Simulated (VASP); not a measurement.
**GaF: single point with PBE**

GaF:

```
Ga F
1.0
     0.00000    2.84624    2.84624
     2.84624    0.00000    2.84624
     2.84624    2.84624    0.00000
Ga F
1 1
Direct
  0.75000 0.75000 0.75000
  0.00000 0.00000 0.00000
```

The cell was built by a generator and needn't be a form met in nature.

The cell isn't the ideal one: species swapped into the ZnTe type (F-43m, No. 216).

```yaml
Program: VASP 6.6.1
Task: single point
Functional: PBE
Potentials_or_basis: VASP PAW PBE potentials, release 64 (Ga_d, F)
Cutoff: 520 eV
k_mesh: 8 × 8 × 8
Occupations: gaussian, width 0.02 eV
Spin: no spin polarisation
```

```
Pressure               : -0.1 GPa
Band gap on the k mesh : 2.27 eV, indirect (least direct gap 2.28 eV)
```

Levels at points of the mesh, in eV from the valence-band top:
| k point | band 7 | band 8 | band 9 | band 10 | band 11 | band 12 | band 13 | band 14 |
| --- | --- | --- | --- | --- | --- | --- | --- | --- |
| (0.00, 0.00, 0.00) | -3.94 | -3.25 | -3.25 | -3.25 | 6.53 | 6.53 | 6.53 | 9.95 |
| (0.50, 0.00, 0.00) | -5.14 | -3.39 | -3.39 | -1.04 | 2.78 | 6.45 | 6.45 | 10.52 |
| (0.50, 0.50, 0.00) | -5.07 | -3.65 | -3.65 | -0.01 | 2.27 | 6.11 | 6.11 | 7.62 |

It took 11 s on 1 thread of Intel(R) Xeon(R) 6975P-C (Granite Rapids), on a shared host, peak memory 0.17 GiB.

A k mesh can miss the band edges.
